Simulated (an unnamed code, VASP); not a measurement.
# AlP in two plane-wave programs, part 2 of 2

One calculation is typed for both programs; each brings its own data sets. How far apart do they land? The cell is taken from a series of runs on this material, whose earlier steps may have relaxed, scaled, displaced or heated it; both programs get it as it stands.

VASP 6.6.1 and the unnamed code.

So far: The starting structure; VASP: zone-centre phonons, PBE, pair 1.

### Step 3. The unnamed code: zone-centre phonons, PBE, pair 1

Level of this step: the unnamed code beside VASP: Kohn-Sham DFT, plane waves, PBE (unnamed code).

The unnamed code runs on its PAW soft_1 files.

The same cell, functional and mesh now go to the unnamed code, which takes its cutoff from its data sets.

input.yaml reads:

```yaml
crystal:
  lattice:
    - [3.9391964368, 0.0, 0.0]
    - [-1.9695982184, 3.5820163938, 0.0]
    - [0.0, 0.0, 24.4]
  atoms:
    - { symbol: Al, position: [0.3355375135, 0.671075027, 0.4098360656] }
    - { symbol: P, position: [0.6644624865, 0.328924973, 0.4098360656] }
  periodic: [true, true, false]
kpoints:
  mp_grid: { grid: [9, 9, 1] }
hamiltonian:
  xc: pbe
  pseudopotentials: { kind: paw, paw: { folder: soft_1 } }
scf:
  occupations: { method: fixed }
output:
  eigenvalues: true
phonons:
  method: dfpt
```

The run is started by

```sh
dft run input.yaml --threads 4 --pin off --max-ram 16384MiB --backend cpu --events-out ev --progress --plain --runs-dir out
```

Numbers of over 12 decimals in the logs are rounded to 6 here.

The program printed:

```text
Warning: crystal.symmetry: narrowed to the stabiliser of the run's FFT grids — unitary ops 4 → 2. A phonons.method: dfpt run fills in the rows of the dynamical matrix that it does not solve by its symmetry operations, which is exact only for operations that map its FFT grids onto themselves: filled in by any other, the frequencies could depend on the order in which like atoms are typed, or, by more than the grids' own error, on where the crystal sits among the grids' points. Excluded: 2 operations. The run can therefore solve more perturbations, solve them on more k-points, or both, and cost more. [rest of the remark cut]
Engine: dft, aarch64-unknown-linux-gnu
Pseudopotentials: kind: paw
Pseudopotential: Al, paw, valence charge 3, recommended cutoff 420 eV (normal), soft_1/Al.paw
Pseudopotential: P, paw, valence charge 5, recommended cutoff 420 eV (normal), soft_1/P.paw
Functional definition: PBE
  parameter kappa = 0.804
  parameter beta = 0.066725
  exchange = pbe_x(kappa = kappa, mu = beta*pi^2/3)
  correlation = pbe_c(beta = beta)
Crystal: 2 atoms, lattice volume = 344.290 Å³
Basis set: ecut = 420 eV, 6749 PW (Γ), exchange–correlation on 60×60×360 points (8 copies of the dense FFT grid, shifted against one another)
Bands: 8, of which v1, the nominal top of the filled ones, is band 4 counted from 1 (3 counted from 0)
Symmetry: 4 space group operations
k-points: 25 of 81 (irreducible under 2 space group operations, time reversal used)
Non-local potential: Al, projectors of the file, l = 0: 2, l = 1: 2, l = 2: 1
Non-local potential: P, projectors of the file, l = 0: 2, l = 1: 2, l = 2: 1
PAW form: soft (Blöchl's): semilocal exchange-correlation on the pseudo side does not see the compensation charge
PAW one-centre angular grid: Al, 110 points (default); XC on 64 Gauss nodes
PAW one-centre angular grid: P, 110 points (default); XC on 64 Gauss nodes
Initial density: superposition of atomic densities (neutral atoms: chi_scale 0, normalization atom)
Initial wavefunctions: pseudopotential atomic-orbital guess
Functional: x = pbe(κ = 0.804, μ = 0.219515), c = pbe(β = 0.066725)
SCF iter   1: F=—  HF=-1293.954169 eV  |F-HF|=—  |Δ(HF+E_count)|=         —  Δρ=1.81e-2  dr2=2.18e0  ethr=3.10e-3  ⟨swp⟩=7.6  Hψ=1913  notcnv=0  defer=48
preconditioner: auto → none  [insulator: Δε(μ)=2.189 eV  Ē_g=9.257 eV  n_scr=10 (ndim 8)  ℏωp=5.7 eV  f_vac=0.747  ε∞_Penn≈1.4]
SCF iter   2: F=—  HF=-1293.366011 eV  |F-HF|=—  |Δ(HF+E_count)|=   5.88e-1  Δρ=7.57e-3  dr2=1.75e-1  ethr=3.10e-3  ⟨swp⟩=4.6  Hψ=741  notcnv=0  defer=45
SCF iter   3: F=—  HF=-1293.328853 eV  |F-HF|=—  |Δ(HF+E_count)|=   3.72e-2  Δρ=3.34e-3  dr2=3.37e-2  ethr=2.19e-3  ⟨swp⟩=2.9  Hψ=348  notcnv=0  defer=45
SCF iter   4: F=—  HF=-1293.325429 eV  |F-HF|=—  |Δ(HF+E_count)|=   3.42e-3  Δρ=1.17e-3  dr2=4.11e-3  ethr=4.21e-4  ⟨swp⟩=2.6  Hψ=305  notcnv=0  defer=47
SCF iter   5: F=—  HF=-1293.325103 eV  |F-HF|=—  |Δ(HF+E_count)|=   3.26e-4  Δρ=1.76e-4  dr2=8.68e-5  ethr=5.13e-5  ⟨swp⟩=2.8  Hψ=354  notcnv=0  defer=50
SCF iter   6: F=—  HF=-1293.325116 eV  |F-HF|=—  |Δ(HF+E_count)|=   1.37e-5  Δρ=3.68e-5  dr2=8.25e-6  ethr=1.09e-6  ⟨swp⟩=2.8  Hψ=394  notcnv=0  defer=50
SCF iter   7: F=—  HF=-1293.325113 eV  |F-HF|=—  |Δ(HF+E_count)|=   3.02e-6  Δρ=5.61e-6  dr2=6.68e-8  ethr=1.03e-7  ⟨swp⟩=2.8  Hψ=308  notcnv=0  defer=50
SCF iter   8: F=—  HF=-1293.325117 eV  |F-HF|=—  |Δ(HF+E_count)|=   3.89e-6  Δρ=5.95e-7  dr2=1.19e-9  ethr=8.35e-10  ⟨swp⟩=3.4  Hψ=385  notcnv=0  defer=45
SCF iter   9: F=—  HF=-1293.325117 eV  |F-HF|=—  |Δ(HF+E_count)|=  5.99e-10  Δρ=1.55e-7  dr2=1.31e-10  ethr=1.25e-12  ⟨swp⟩=20.3  Hψ=2626  notcnv=0
SCF iter  10: F=-1293.325117 eV  HF=-1293.325117 eV  |F-HF|=2.27e-13  |Δ(HF+E_count)|=  1.36e-11  Δρ=1.01e-8  dr2=5.04e-13  ethr=1.25e-12  ⟨swp⟩=8.3  Hψ=985  notcnv=0
SCF 1 converged in 10 iterations: F = -1293.325117 eV  dr2 = 5.04e-13
  greatest PAW one-centre occupation: 0.768 electrons in one spin orbital (limit 2), on the P atom at site 1 (counted from 0), in its partial waves of l = 0
DFPT response loops at Γ: preconditioner auto → none (the input reference at scf.mixing.eps_inf says where Resta's filter doesn't serve); β = 0.50; Broyden in place of MSR1
SCF converged after 10 iterations
Free energy (F): -1293.325117 eV
Harris-Foulkes:  -1293.325117 eV  (|F-HF|=2.27e-13)
Internal energy: -1293.325117 eV  (E = F + TS)
E sigma→0 (E₀):  -1293.325117 eV
Fermi energy:    -5.334512 eV
--- Per-component energies (eV) ---
  E_band       = -75.691879
  E_kinetic    = 87.853351
  E_local      = -2294.362261  (includes V_loc(G=0)·N_el)
  E_nonlocal   = 42.125574
  E_hartree    = 1093.532665
  E_xc         = -108.492846
  E_vxc        = -87.263684  (∫ρ·V_xc dr)
  E_paw        = -1027.513192  (= ΣΔE_a)
  E_vpaw       = -11.110183  (= ΣTr[D̂ρ^β])
  E_aug_tail   = -0.000002  (compensation charges beyond the density's cutoff)
  E_ewald      = 913.531593
  E_smearing   = -0.000000  (= −TS)
  E_closure    = -0.000000  (closes the sum)
  Σ components = -1293.325117   (vs F -1293.325117, Δ=0.00e0)
--- Band table (eV; the first three rows and the last of 25) ---
  k-point 0: bands = ["-15.7191", "-7.0831", "-6.5236", "-6.1799", "-3.6365", "-1.1388 (-1.1389°)", "-0.9006", "-0.8005"]
  k-point 1: bands = ["-15.6243", "-7.2972", "-6.9752", "-6.3048", "-2.9057", "-1.1934 (-1.1934°)", "-0.7832", "-0.4305"]
  k-point 2: bands = ["-15.3575", "-8.6000", "-6.6639", "-6.5799", "-2.3392", "-0.9263 (-0.9263°)", "-0.8359", "-0.0187"]
  k-point 24: bands = ["-14.6915", "-9.8322", "-7.9799", "-5.8413", "-2.0784", "-1.4009", "-0.7673", "0.7742"]
  ° read free of the cell's end (the report's vacuum.weakly_bound_levels)
--- Phonons (Γ-DFPT): 6 representative perturbations + reference, on 25 of 81 k-points (Σ response iterations 19) ---
  ASR residual: 1.237e-5 → 0.000e0 eV/Å²; symmetrization residual: 2.928e-6 eV/Å²
  The last average, over the group as it would stand without the narrowing to the FFT grids, took up to 1.158e-6 eV/Å² of the zone centre's force constants
  ASR residual per site (eV/Å²): 1.24e-5 1.14e-5
  Γ frequencies (cm⁻¹): 0.00 0.00 0.00 98.10 462.66 476.09
  non-analytic LO–TO correction: not included (Born effective charges unavailable; polar crystals: no LO–TO splitting at Γ)
```

Run time: 9.6 s. Hardware: 4 threads of Arm Neoverse V2, shared host; peak memory 0.78 GiB.

### Step 4. Side by side

Known differences besides the potentials themselves: fixed occupations in the unnamed code, narrow Gaussian smearing in VASP; the unnamed code cuts the interaction across the vacuum, VASP repeats the sheet without a dipole correction; the cutoff is 420 eV in the unnamed code and 500 eV in VASP. Total energies have different zeros and are not compared.

The two programs side by side:

```csv
quantity,unnamed code,VASP,difference
optical mode 1 (cm⁻¹),98.1,94.9,+3.42 %
optical mode 2 (cm⁻¹),462.7,461.9,+0.16 %
optical mode 3 (cm⁻¹),476.1,475.5,+0.12 %
```

Modes are paired by rising frequency, not by their patterns, so a pair may set unlike modes beside each other; they are those without the splitting of longitudinal modes. Where the cell holds vacuum, a pressure given here is an average over it and none of the material.

### Step 5. VASP: zone-centre phonons, PBE, pair 2

Second derivatives magnify differences that forces hide, and they need a tight electronic threshold.

INCAR reads:

```
SYSTEM = AlP
PREC = Accurate
ENCUT = 500
EDIFF = 1E-08
NELM = 120
ISMEAR = 0
SIGMA = 0.01
LREAL = .FALSE.
ALGO = Normal
GGA = PE
NBANDS = 10
LORBIT = 11
LWAVE = .FALSE.
LCHARG = .FALSE.
ISIF = 2
IBRION = 8
LASPH = .TRUE.
GGA_COMPAT = .FALSE.
EFERMI = MIDGAP
NELMDL = -8
KPAR = 2
```

POSCAR reads:

```
AlP
1.0
    4.0967642943      0.0000000000      0.0000000000
   -2.0483821472      3.5479019521      0.0000000000
    0.0000000000      0.0000000000     24.4000000000
Al P
1 1
Direct
    0.3333333333      0.6666666667      0.4098360656
    0.6666666666      0.3333333334      0.4098360656
```

KPOINTS reads:

```
Automatic mesh
0
Gamma
9 9 1
0 0 0
```

Potentials, in the order of the species: Al and P (PBE family, release 64).

The run is started by

```sh
mpirun -np 2 vasp_std
```

The program printed:

```text
[... set-up lines as in an earlier step ...]
 entering main loop
       N       E                     dE             d eps       ncg     rms          rms(c)
DAV:   1     0.398340536854E+02    0.39834E+02   -0.20418E+03   240   0.466E+02
DAV:   2    -0.535463303998E+01   -0.45189E+02   -0.42178E+02   392   0.740E+01
DAV:   3    -0.968319503437E+01   -0.43286E+01   -0.43230E+01   312   0.308E+01
DAV:   4    -0.980912874047E+01   -0.12593E+00   -0.12590E+00   384   0.612E+00
[...]
DAV:  25    -0.920089785359E+01   -0.20012E-06   -0.37574E-09   286   0.184E-04    0.216E-05
DAV:  26    -0.920089787086E+01   -0.17270E-07   -0.83014E-11   344   0.464E-05    0.263E-05
DAV:  27    -0.920089787536E+01   -0.45015E-08   -0.24553E-12   268   0.262E-05
   1 F= -.92008979E+01 E0= -.92008979E+01  d E =0.000000E+00
 Linear response reoptimize wavefunctions to high precision
DAV:   1    -0.920089787585E+01   -0.48692E-09    0.75821E-11   368   0.499E-06
DAV:   2    -0.920089787589E+01   -0.48203E-10    0.66479E-11   302   0.575E-07
 Linear response DOF=           4
 Linear response progress:
[...]
RMM:  11    -0.502077631198E-01   -0.12967E-06    0.57627E-08  1460   0.363E-05    0.158E-05
RMM:  12    -0.502077204736E-01    0.42646E-07    0.97113E-09  1685   0.140E-05    0.375E-06
RMM:  13    -0.502077263082E-01   -0.58346E-08    0.45062E-09  1485   0.998E-06    0.135E-06
 first order change of Fermi-energy   0.17091E-03
 force on displaced ion       2 direction 1 : -10.237   0.001   0.000
 Linear response progress:
  Degree of freedom:   4/  4
       N       E                     dE             d eps       ncg     rms          rms(c)
RMM:   1    -0.648332117252E-01   -0.64833E-01    0.52746E-02   450   0.138E+00
RMM:   2    -0.652574022226E-01   -0.42419E-03   -0.26101E-03   398   0.296E-01    0.456E-02
RMM:   3    -0.653578407299E-01   -0.10044E-03   -0.24315E-04   433   0.771E-02    0.316E-02
RMM:   4    -0.654092328987E-01   -0.51392E-04   -0.33584E-05   450   0.244E-02    0.198E-02
[...]
RMM:  14    -0.654052155655E-01   -0.12018E-06    0.17485E-09   488   0.524E-05    0.158E-05
RMM:  15    -0.654051847992E-01    0.30766E-07    0.78545E-09   494   0.459E-05    0.626E-06
RMM:  16    -0.654051788807E-01    0.59185E-08    0.16199E-08   497   0.152E-05    0.195E-06
 first order change of Fermi-energy  -0.25708E-04
 force on displaced ion       2 direction 3 :  -0.000  -0.000  -0.625
 Linear response finished
```

Hardware: 2 MPI ranks of Intel Xeon 6975P-C (Granite Rapids), shared host.

OUTCAR, selected parts (step 5):

```text
  Total       -3.1653297     -3.1653297     -0.0046311      0.0000000      0.0000000      0.0000000
  in kB      -14.2997064    -14.2997064     -0.0209215      0.0000000      0.0000000      0.0000000
  external PRESSURE =      -9.5401114 kB  Pullay stress =       0.0000000 kB

 POSITION                                       TOTAL-FORCE (eV/Angst)
 -----------------------------------------------------------------------------------
     -0.00000      2.36527     10.00000         0.000000      0.000000      0.000000
      2.04838      1.18263     10.00000        -0.000000     -0.000000     -0.000000
 -----------------------------------------------------------------------------------
    total drift:                                0.000000     -0.000000      0.000002

[... 2 further parts left out ...]
```

### Step 6. The unnamed code: zone-centre phonons, PBE, pair 2

The same cell, functional and mesh now go to the unnamed code, which takes its cutoff from its data sets.

The cell is taken from a series of runs on this material, whose earlier steps may have relaxed, scaled, displaced or heated it; both programs get it as it stands.

input.yaml, the sections that differ from step 3:

```yaml
crystal:
  lattice:
    - [4.0967642943, 0.0, 0.0]
    - [-2.0483821472, 3.5479019521, 0.0]
    - [0.0, 0.0, 24.4]
  atoms:
    - { symbol: Al, position: [0.3333333333, 0.6666666667, 0.4098360656] }
    - { symbol: P, position: [0.6666666667, 0.3333333333, 0.4098360656] }
  periodic: [true, true, false]
# kpoints, hamiltonian, scf, output, phonons: as in step 3
```

The run is started by

```sh
dft run input.yaml --threads 4 --pin off --max-ram 16384MiB --backend cpu --events-out ev --progress --plain --runs-dir out
```

The program printed:

```text
[...]
Crystal: 2 atoms, lattice volume = 354.652 Å³
Basis set: ecut = 420 eV, 6897 PW (Γ), exchange–correlation on 60×60×360 points (8 copies of the dense FFT grid, shifted against one another)
Bands: 8, of which v1, the nominal top of the filled ones, is band 4 counted from 1 (3 counted from 0)
Symmetry: 12 space group operations
[...]
E sigma→0 (E₀):  -1293.268784 eV
Fermi energy:    -5.327259 eV
[...]
--- Band table (eV; the first three rows and the last of 25) ---
[...]
° read free of the cell's end (the report's vacuum.weakly_bound_levels)
[...]
ASR residual: 6.475e-5 → 0.000e0 eV/Å²; symmetrization residual: 4.076e-6 eV/Å²
[...]
ASR residual per site (eV/Å²): 9.26e-6 6.48e-5
  Γ frequencies (cm⁻¹): 0.00 0.00 0.00 110.97 440.14 440.14
[...]
[key lines of the parts left out:]
SCF converged after 10 iterations
Free energy (F): -1293.268784 eV
```

Run time: 7.7 s. Hardware: 4 threads of Arm Neoverse V2, shared host; peak memory 0.79 GiB.

### Step 7. Comparison

Both answers:

```csv
quantity,unnamed code,VASP,difference
optical mode 1 (cm⁻¹),111.0,108.2,+2.53 %
optical mode 2 to 3 (cm⁻¹),440.1,439.5,+0.15 %
```

Modes are paired by rising frequency, not by their patterns, so a pair may set unlike modes beside each other; they are those without the splitting of longitudinal modes. Where the cell holds vacuum, a pressure given here is an average over it and none of the material.

### Step 8. The unnamed code: zone-centre phonons, PBE, pair 3

Second derivatives magnify differences that forces hide, and they need a tight electronic threshold.

The cell is taken from a series of runs on this material, whose earlier steps may have relaxed, scaled, displaced or heated it; both programs get it as it stands.

input.yaml: that of step 6 with these lines changed.

```diff
@@ -2,4 +2,4 @@
   lattice:
-    - [4.0967642943, 0.0, 0.0]
-    - [-2.0483821472, 3.5479019521, 0.0]
+    - [4.1361562586, 0.0, 0.0]
+    - [-2.0680781293, 3.582016394, 0.0]
     - [0.0, 0.0, 24.4]
```

The program printed:

```text
[...]
Crystal: 2 atoms, lattice volume = 361.505 Å³
Basis set: ecut = 420 eV, 6981 PW (Γ), exchange–correlation on 60×60×360 points (8 copies of the dense FFT grid, shifted against one another)
Bands: 8, of which v1, the nominal top of the filled ones, is band 4 counted from 1 (3 counted from 0)
Symmetry: 12 space group operations
[...]
E sigma→0 (E₀):  -1293.202364 eV
Fermi energy:    -5.320438 eV
[...]
--- Band table (eV; the first three rows and the last of 25) ---
[...]
° read free of the cell's end (the report's vacuum.weakly_bound_levels)
[...]
ASR residual: 1.135e-4 → 0.000e0 eV/Å²; symmetrization residual: 1.868e-6 eV/Å²
[...]
ASR residual per site (eV/Å²): 3.44e-5 1.14e-4
  Γ frequencies (cm⁻¹): 0.00 0.00 0.00 115.39 420.70 420.70
[...]
[key lines of the parts left out:]
SCF converged after 10 iterations
Free energy (F): -1293.202364 eV
```

The job ended after 7.4 s (4 threads of Arm Neoverse V2, shared host; peak memory 0.79 GiB).

### Step 9. VASP: zone-centre phonons, PBE, pair 3

The same cell, functional and mesh now go to VASP, with its own data sets.

INCAR is that of step 5.

POSCAR reads:

```
AlP
1.0
    4.1361562586      0.0000000000      0.0000000000
   -2.0680781293      3.5820163940      0.0000000000
    0.0000000000      0.0000000000     24.4000000000
Al P
1 1
Direct
    0.3333333333      0.6666666667      0.4098360656
    0.6666666666      0.3333333334      0.4098360656
```

KPOINTS is that of step 5.

The run is started by

```sh
mpirun -np 2 vasp_std
```

The program printed:

```text
[... set-up lines as in an earlier step ...]
 entering main loop
       N       E                     dE             d eps       ncg     rms          rms(c)
DAV:   1     0.407737979206E+02    0.40774E+02   -0.19646E+03   240   0.452E+02
DAV:   2    -0.372488617925E+01   -0.44499E+02   -0.40292E+02   332   0.752E+01
DAV:   3    -0.961230368246E+01   -0.58874E+01   -0.58774E+01   338   0.339E+01
DAV:   4    -0.973353552395E+01   -0.12123E+00   -0.12121E+00   386   0.610E+00
[...]
DAV:  25    -0.913422062483E+01   -0.14929E-06   -0.22673E-09   288   0.126E-04    0.154E-05
DAV:  26    -0.913422063934E+01   -0.14512E-07   -0.76360E-11   334   0.349E-05    0.102E-05
DAV:  27    -0.913422064187E+01   -0.25258E-08    0.44146E-11   280   0.164E-05
   1 F= -.91342206E+01 E0= -.91342206E+01  d E =0.000000E+00
 Linear response reoptimize wavefunctions to high precision
DAV:   1    -0.913422064207E+01   -0.20441E-09    0.78978E-11   332   0.400E-06
DAV:   2    -0.913422064211E+01   -0.33879E-10    0.73321E-11   312   0.292E-07
 Linear response DOF=           4
 Linear response progress:
[...]
RMM:  11    -0.499782221786E-01   -0.12749E-06    0.50427E-08  1455   0.339E-05    0.142E-05
RMM:  12    -0.499781817407E-01    0.40438E-07    0.78813E-09  1680   0.116E-05    0.357E-06
RMM:  13    -0.499781883436E-01   -0.66028E-08   -0.13147E-08  1460   0.759E-06    0.133E-06
 first order change of Fermi-energy   0.17224E-03
 force on displaced ion       2 direction 1 :  -9.360   0.001   0.000
 Linear response progress:
  Degree of freedom:   4/  4
       N       E                     dE             d eps       ncg     rms          rms(c)
RMM:   1    -0.643536119318E-01   -0.64354E-01    0.52288E-02   448   0.138E+00
RMM:   2    -0.647707492948E-01   -0.41714E-03   -0.26083E-03   399   0.295E-01    0.442E-02
RMM:   3    -0.648747623858E-01   -0.10401E-03   -0.23050E-04   433   0.761E-02    0.309E-02
RMM:   4    -0.649266220923E-01   -0.51860E-04   -0.30648E-05   447   0.238E-02    0.193E-02
[...]
RMM:  14    -0.649270935151E-01   -0.12080E-06    0.58595E-09   486   0.535E-05    0.148E-05
RMM:  15    -0.649270552887E-01    0.38226E-07    0.11264E-08   491   0.415E-05    0.674E-06
RMM:  16    -0.649270478525E-01    0.74362E-08    0.32851E-09   492   0.145E-05    0.198E-06
 first order change of Fermi-energy  -0.40042E-04
 force on displaced ion       2 direction 3 :  -0.000   0.000  -0.681
 Linear response finished
```

OUTCAR, selected parts (step 9):

```text
  Total       -3.8022852     -3.8022852     -0.0046352      0.0000000      0.0000000      0.0000000
  in kB      -16.8515920    -16.8515920     -0.0205430      0.0000000      0.0000000      0.0000000
  external PRESSURE =     -11.2412423 kB  Pullay stress =       0.0000000 kB

 POSITION                                       TOTAL-FORCE (eV/Angst)
 -----------------------------------------------------------------------------------
     -0.00000      2.38801     10.00000         0.000000     -0.000000      0.000000
      2.06808      1.19401     10.00000        -0.000000      0.000000     -0.000000
 -----------------------------------------------------------------------------------
    total drift:                                0.000000     -0.000000      0.000002

[... 1 part as in an earlier step ...]

[... 1 further part left out ...]
```

### Step 10. Side by side

Both answers:

```csv
quantity,unnamed code,VASP,difference
optical mode 1 (cm⁻¹),115.4,112.9,+2.22 %
optical mode 2 to 3 (cm⁻¹),420.7,420.1,+0.14 %
```

Modes are paired by rising frequency, not by their patterns, so a pair may set unlike modes beside each other; they are those without the splitting of longitudinal modes. Where the cell holds vacuum, a pressure given here is an average over it and none of the material.

### Step 11. Results

| Quantity | Value |
| --- | --- |
| r.m.s. difference of the optical zone-centre modes, each program's sorted by frequency (zone-centre phonons, PBE, pair 1) | 1.9 cm⁻¹ |
| difference in optical mode 1 (zone-centre phonons, PBE, pair 1) | +3.4 % |
| r.m.s. difference of the optical zone-centre modes, each program's sorted by frequency (zone-centre phonons, PBE, pair 2) | 1.7 cm⁻¹ |
| difference in optical mode 1 (zone-centre phonons, PBE, pair 2) | +2.5 % |
| r.m.s. difference of the optical zone-centre modes, each program's sorted by frequency (zone-centre phonons, PBE, pair 3) | 1.5 cm⁻¹ |
| difference in optical mode 1 (zone-centre phonons, PBE, pair 3) | +2.2 % |

The r.m.s. difference of the optical zone-centre modes, each program's sorted by frequency is 1.9 cm⁻¹ (zone-centre phonons, PBE, pair 1). Among the rows given in per cent, the largest difference of the zone-centre phonons, PBE, pair 1 pair is in optical mode 1, +3.4 %. Among the rows given in per cent, the largest difference of the zone-centre phonons, PBE, pair 2 pair is in optical mode 1, +2.5 %. Among the rows given in per cent, the largest difference of the zone-centre phonons, PBE, pair 3 pair is in optical mode 1, +2.2 %. Such differences can come from data sets, numerical settings and the points named under the comparisons, not from the functional's error against experiment.

[Lines on the potential files, build, host, timing and source positions are cut from VASP's logs without a mark.]

[Logs are printed without paths, hosts, clocks, repeated set-up lines and the standing remarks that a program may print on its own settings, such as how far it seeks lower states.]

[Hosts, paths, dates, database ids (printed as entryN), source tags and the programs' standing remarks are cut or masked in the printed files.]

[VASP runs that did not converge can be left out without a line of their own.]
